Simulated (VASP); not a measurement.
```
Sn
1.0
    0.00000     3.24450     3.24450
    3.24450     0.00000     3.24450
    3.24450     3.24450     0.00000
Sn
2
Cartesian
  3.24450   3.24450   3.24450
  4.86675   4.86675   4.86675
```

Computed with PBE GGA, VASP's PBE PAW potentials (set 64) (plane waves; VASP). Settings: 480 eV cut-off, 6×6×6 Γ-centred mesh, Gaussian smearing of 0.050 eV, potentials Sn_d.

Energy and stress use the plane-wave basis of the starting cell.

Problem. The ions, cell shape and volume are relaxed. Predict the relaxed structure.

Solution. 
```
Sn
1.0
    0.00000     3.32774     3.32774
    3.32774     0.00000     3.32774
    3.32774     3.32774     0.00000
Sn
2
Direct
  0.50000   0.50000   0.50000
  0.75000   0.75000   0.75000
```
Space group Fd-3m (227), at a tolerance of 0.03 Å.

Problem. How do energy and volume change from the first to the last step?

Solution. The energy (σ→0) changes by -25.9 meV/atom and the volume by +7.9 %, in 3 ionic steps.

The compound is Sn in the diamond structure, grey tin, stable below 13 °C. This run relaxes it. Symmetry was kept, so distortions that lower it aren't found.
